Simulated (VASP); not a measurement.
Data:

```
MnHO2
1.0
    2.83197    -1.43504     0.00885
    2.83197     1.43504     0.00885
   -1.41811     0.00000     4.47811
Mn H O
1 1 2
Direct
  0.97796   0.97796   0.02031
  0.48116   0.48116   0.54185
  0.55408   0.55408   0.78484
  0.39386   0.39386   0.23777
```

All values below come from PBEsol GGA, VASP's PBE PAW potentials (set 64) (plane waves; VASP). Settings: 520 eV cut-off, Gaussian smearing of 0.050 eV, potentials Mn_pv H O.

The run has a spin-polarised start. The layers are joined by short O–H···O hydrogen bonds; the relaxation had no dispersion term. With one Mn per cell, the state is ferromagnetic (4 μB per cell). Other spin orders were not tried in this run.

**Question.** Give the spin-up energies of bands 7 to 17 at the high-symmetry points, in eV from the valence-band maximum.

**Answer.** 
```csv
band,Γ,C,Y2,M2,D,A,V2
7,-6.38,-6.85,-6.52,-7.58,-6.68,-6.60,-7.64
8,-6.30,-6.66,-6.11,-6.27,-6.40,-6.50,-5.90
9,-3.51,-5.32,-6.05,-5.28,-5.69,-6.24,-5.12
10,-3.31,-4.99,-3.94,-4.82,-4.76,-3.12,-4.87
11,-3.26,-4.25,-3.80,-3.60,-4.42,-3.09,-4.05
12,-3.06,-2.96,-2.94,-2.70,-3.02,-2.87,-3.02
13,-2.96,-2.52,-2.62,-2.62,-2.38,-2.86,-2.66
14,-2.33,-1.82,-2.07,-2.16,-2.05,-1.83,-2.17
15,0.00,-0.93,-1.22,-0.42,-0.69,-0.23,-0.36
16,1.53,0.85,1.47,1.18,0.49,1.27,0.99
17,3.37,8.71,7.90,7.40,8.51,4.68,6.75
```

**Question.** Give the spin-down energies of bands 7 to 17 at the high-symmetry points, in eV from the valence-band maximum.

**Answer.** 
| band | Γ | C | Y2 | M2 | D | A | V2 |
|---|---|---|---|---|---|---|---|
| 7 | -5.37 | -6.27 | -6.04 | -6.85 | -6.04 | -5.67 | -7.03 |
| 8 | -4.97 | -5.91 | -5.19 | -5.33 | -5.75 | -5.54 | -4.76 |
| 9 | -3.17 | -4.56 | -5.11 | -4.53 | -5.24 | -5.07 | -4.64 |
| 10 | -3.02 | -4.17 | -3.78 | -4.03 | -4.20 | -2.83 | -4.19 |
| 11 | -2.78 | -3.92 | -3.36 | -3.44 | -3.59 | -2.58 | -3.67 |
| 12 | 0.38 | 0.80 | 0.27 | 0.58 | 0.74 | 0.56 | 0.50 |
| 13 | 0.79 | 1.17 | 1.34 | 1.33 | 1.09 | 0.80 | 1.27 |
| 14 | 0.96 | 1.50 | 1.57 | 1.57 | 1.42 | 1.39 | 1.40 |
| 15 | 2.46 | 2.25 | 2.17 | 2.49 | 2.36 | 2.42 | 2.50 |
| 16 | 3.35 | 2.87 | 3.28 | 3.05 | 2.72 | 3.13 | 3.04 |
| 17 | 4.23 | 9.16 | 8.17 | 7.88 | 8.97 | 5.18 | 7.29 |

The gap is indirect, 0.27 eV, from the valence maximum at Γ to the conduction minimum at Y2.

The structure comes from a computed database's MnHO2 entry (Cm); how it stands against other phases isn't given here. It was relaxed first.
